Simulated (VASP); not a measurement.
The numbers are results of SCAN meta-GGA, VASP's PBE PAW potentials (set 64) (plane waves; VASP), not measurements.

VASP ran on this input.

**POSCAR**
```
TaC
1
    0.0000000000     2.2452488350     2.2452488350
    2.2452488350     0.0000000000     2.2452488350
    2.2452488350     2.2452488350     0.0000000000
Ta C
1 1
Direct
  0.0000000000   0.0000000000   0.0000000000
  0.5000000000   0.5000000000   0.5000000000
```

KPOINTS:
```
Automatic mesh
0
Gamma
14 14 14
0 0 0
```

INCAR:
```
# general
SYSTEM  = TaC
PREC    = Accurate
ENCUT   = 520
LREAL   = .False.
LASPH   = .True.

# electronic loop
EDIFF   = 1E-7   # SCF stop (eV)
NELM    = 100
ALGO    = Normal   # blocked Davidson
LMAXMIX = 6
LMIXTAU = .True.

# smearing
ISMEAR  = 1   # Methfessel-Paxton
SIGMA   = 0.1   # width (eV)

# functional
METAGGA = SCAN

# ions
ISIF    = 2   # forces and stress, cell fixed

# output
LWAVE   = .False.
LCHARG  = .False.
```

POTCAR, in this order: Ta_pv C (PBE.64 set). Program: vasp_std.

Task: What will the output report for the number of irreducible k-points (NKPTS), largest plane-wave count, number of space-group operations, FFT grid (NGX, NGY, NGZ)?

Result: 
* **number of irreducible k-points (NKPTS)**: 104
* **largest plane-wave count**: 624
* **number of space-group operations**: 48
* **FFT grid (NGX, NGY, NGZ)**: 24 × 24 × 24

The compound is TaC in the rock salt structure. This cell is one point of a volume scan, at 1.03 of the reference volume. The electron count is odd and the run is not spin-polarised, which forces a metal.
